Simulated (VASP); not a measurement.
Given:

```
CELL_PARAMETERS angstrom
      0.00000     3.71827     3.71827
      3.71827     0.00000     3.71827
      3.71827     3.71827     0.00000
ATOMIC_POSITIONS crystal
  Si 0.25000 0.25000 0.25000
  Si 0.00000 0.00000 0.00000
  O  0.12500 0.12500 0.62500
  O  0.12500 0.62500 0.12500
  O  0.12500 0.12500 0.12500
  O  0.62500 0.12500 0.12500
```

Computed with PBEsol GGA, VASP's PBE PAW potentials (set 64) (plane waves; VASP 6.6.1). Settings: 520 eV cut-off, Gaussian smearing of 0.050 eV, potentials Si O.

### Question
What does the run give for the band gap (along the path) with the smallest direct gap where there is one?

### Answer

```yaml
band gap (along the path): 5.47 eV
smallest direct gap (along the path): 5.48 eV
```

Total energies compare only between runs with the same potentials, cut-off and functional.

The structure comes from a computed database's SiO2 entry (Fd-3m); how it stands against other phases isn't given here. It was relaxed first.
